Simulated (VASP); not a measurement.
Consider the following.

```xyz
2
Lattice="0.0000 3.2690 3.2690 3.2690 0.0000 3.2690 3.2690 3.2690 0.0000" Properties=species:S:1:pos:R:3 pbc="T T T"
Sn     0.0000     0.0000     0.0000
Sn     1.6345     1.6345     1.6345
```

Level of theory: PBEsol GGA, VASP's PBE PAW potentials (set 64) (plane waves; VASP 6.6.1). Numerical set-up: 400 eV cut-off, 9×9×9 Γ-centred mesh, first-order Methfessel-Paxton smearing of 0.10 eV, potentials Sn_d.

Unless said otherwise, spin-orbit coupling is left out, though it shifts the bands of the heavy elements here.

### Question
Predict the energy per atom (σ→0), band gap (on the k-mesh) with the smallest direct gap where there is one.

### Answer

The band gap (on the k-mesh) is none (metal, semimetal or under 0.01 eV) and the energy per atom (σ→0) comes out as -4.230 eV/atom.

The absolute energy has meaning only against runs of the same code, potentials and settings.

The compound is Sn in the diamond structure, grey tin, stable below 13 °C. It was relaxed first. The start is the result of an earlier pass.
